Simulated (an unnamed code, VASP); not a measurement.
# One calculation of CoCl2, two programs

The input INCAR:

```
PREC = Accurate ; ENCUT = 520
EDIFF = 1E-6 ; ISMEAR = 0
SIGMA = 0.05 ; LREAL = False
LASPH = True ; NELM = 120
ALGO = Normal ; ISIF = 2
LWAVE = False ; LCHARG = False
ISPIN = 2 ; MAGMOM = 2 0 0
LORBIT = 11 ; LMAXMIX = 4
LDAU = True ; LDAUTYPE = 2
LDAUL = 2 -1 ; LDAUU = 7 0
LDAUJ = 0 0 ; LDAUPRINT = 1
NBANDS = 22
```

Contents of KPOINTS:

```
regular mesh
0
Gamma
  5 5 5
```

Contents of POSCAR:

```
CoCl2
1.0
    0.0000000000      3.0618623500      3.0618623500
    3.0618623500      0.0000000000      3.0618623500
    3.0618623500      3.0618623500      0.0000000000
Co Cl
1 2
Direct
    0.0000000000      0.0000000000      0.0000000000
    0.2500000000      0.2500000000      0.2500000000
    0.7500000000      0.7500000000      0.7500000000
```

The input input.yaml:

```yaml
crystal:
  lattice:
    - [0.0, 3.06186235, 3.06186235]
    - [3.06186235, 0.0, 3.06186235]
    - [3.06186235, 3.06186235, 0.0]
  atoms:
    - { symbol: Co, position: [0.0, 0.0, 0.0], spin: 2.0 }
    - { symbol: Cl, position: [0.25, 0.25, 0.25] }
    - { symbol: Cl, position: [0.75, 0.75, 0.75] }
hamiltonian:
  xc: lda
  pseudopotentials: { kind: paw }
  hubbard: { sites: [{ species: Co, l: d, u_eff: 7.0 }] }
magnetization:
  spin_polarized: true
kpoints:
  mp_grid: { grid: [5, 5, 5] }
scf:
  occupations: { method: gaussian, width: 0.05 }
output:
  forces: true
  stress: true
  eigenvalues: true
```

The cell comes from a database or a generator and needn't be the stable form of this composition.

Alike in both runs: task single point; functional LDA; k mesh 5 × 5 × 5; occupations gaussian, width 0.05 eV; collinear spin, ferromagnetic start; Hubbard terms Co d U = 7 eV.

```csv
,VASP,unnamed code
version,VASP 6.6.1,unnamed code
potentials or method,"VASP PAW LDA potentials, release 64 (Co, Cl)",unnamed-code PAW
plane-wave cutoff (eV),520,420
valence electrons in the cell,23,31
```

VASP gave:

| Property | Result |
| --- | --- |
| gap on the k mesh at the Fermi level (eV) | 2.53 |
| least direct gap on the mesh (eV) | 2.53 |
| pressure (GPa) | -3.8 |
| net moment per atom (μB) | 1.00 |
| size of the moment on the site where the two differ most (μB) | 2.77 |

What did the unnamed code give for the same quantities?

gap on the k mesh at the Fermi level (eV): 2.45; least direct gap on the mesh (eV): 2.45; pressure (GPa): -2.8; net moment per atom (μB): 1.00; size of the moment on the site where the two differ most (μB): 2.74.

Site moments also hang on the region over which each program counts them. The programs project onto different local orbitals, so the same U acts differently. The two sets of potentials don't hold the same shells in valence.

Caveats: a cell with one magnetic atom can't hold antiferromagnetic order, which such compounds often take; an odd mesh through Γ misses points on the zone boundary, where band edges often lie (VASP); the magnetic or orbital state may not be the lowest (unnamed code); odd divisions of the mesh miss points on the zone boundary, where band edges often lie, so the gap on the mesh can be too wide (unnamed code); the PAW data sets come from PBE, with cores solved anew for the run's functional, which leaves a small shift of forces and pressure (unnamed code). The state reached can hang on the start; a lower one may exist.

Run times:

- unnamed code: 5 s of wall time on 2 threads of an Intel Xeon Platinum 8259CL (Skylake/Cascade Lake), started by `dft run input.yaml --threads 2 --pin off --max-ram 5632MiB --backend cpu --events-out ev --progress --plain --runs-dir out`.

Each time is that of a single run on a shared host, so it is rough. A time includes anything else that the run computed. The unnamed code was a development build.
